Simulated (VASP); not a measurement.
VASP runs on TeW (a trial cell in the rocksalt structure, space group Fm-3m) share one base input (PBE GGA, plane waves, VASP's PBE PAW potentials (set 64)) and change the settings named in each case.

**INCAR**
```
# general
SYSTEM  = TeW
PREC    = Accurate
ENCUT   = 400   # plane-wave cut-off (eV)
LREAL   = .False.   # projection in real space or not
LASPH   = .True.   # aspherical one-centre terms

# electronic loop
EDIFF   = 1E-6   # SCF stop (eV)
NELM    = 100   # most electronic steps
ALGO    = Normal   # blocked Davidson
LMAXMIX = 6   # l cut-off of mixed one-centre charges

# smearing
ISMEAR  = 0
SIGMA   = 0.05

# functional
GGA     = PE   # PBE

# ions
ISIF    = 2

# output
LWAVE   = .False.
LCHARG  = .False.
```

**KPOINTS**
```
kpoints
0
Gamma
 7 7 7
```

**POSCAR**
```
TeW
1
    0.0000000000     3.0144170000     3.0144170000
    3.0144170000     0.0000000000     3.0144170000
    3.0144170000     3.0144170000     0.0000000000
Te W
1 1
Direct
  0.0000000000   0.0000000000   0.0000000000
  0.5000000000   0.5000000000   0.5000000000
```

POTCAR, in this order: Te W_sv (PBE.64 set). Program: vasp_std.

```tsv
change	E(σ→0) (eV/atom)	pressure (GPa)	−TS (eV)
base run	-6.1826	-15.63	-0.0099
LDAU = .TRUE., LDAUJ = 0 0, LDAUL = -1 2, LDAUTYPE = 2, LDAUU = 0 1.0	-5.6334	-15.25	-0.0102
LDAU = .TRUE., LDAUJ = 0 0, LDAUL = -1 2, LDAUTYPE = 2, LDAUU = 0 2.0	-5.0878	___	-0.0111
LDAU = .TRUE., LDAUJ = 0 0, LDAUL = -1 2, LDAUTYPE = 2, LDAUU = 0 3.0	-4.5474	-14.36	-0.0107
LDAU = .TRUE., LDAUJ = 0 0, LDAUL = -1 2, LDAUTYPE = 2, LDAUU = 0 4.0	-4.0165	-13.62	-0.0111
LDAU = .TRUE., LDAUJ = 0 0, LDAUL = -1 2, LDAUTYPE = 2, LDAUU = 0 5.0	-3.5076	-12.35	-0.0112
LDAU = .TRUE., LDAUJ = 0 0, LDAUL = -1 2, LDAUTYPE = 2, LDAUU = 0 6.0 (not converged)	-2.8876	-10.10	-0.0103
LDAU = .TRUE., LDAUJ = 0 0, LDAUL = -1 2, LDAUTYPE = 2, LDAUU = 0 8.0 (ended in a higher electronic state)	-1.8753	-12.03	-0.0071
LDAU = .TRUE., LDAUJ = 0 0, LDAUL = -1 2, LDAUTYPE = 2, LDAUU = 0 5.0, LMAXMIX = 2	-3.5076	-12.33	-0.0112
```

### Question
Complete the blanks.

### Answer

- LDAU = .TRUE., LDAUJ = 0 0, LDAUL = -1 2, LDAUTYPE = 2, LDAUU = 0 2.0, pressure (GPa): -14.81

Energies of different potentials or functionals have different zeros. Unless said otherwise, spin-orbit coupling is left out, though it shifts the bands of the heavy elements here.

Left out are runs that ran out of time, are held back, or changed the cell or the kind of run, fixed moments of cells without a moment, rows past the twelfth, gaps on odd meshes, pressures of charged cells and columns that move by less than the noise.

The structure was generated: TeW was put into the rocksalt type (Fm-3m), which need not be its known phase. The cell was not relaxed at this level. All runs are without spin polarisation, so magnetic states, which a large U on W can favour, were not tried.
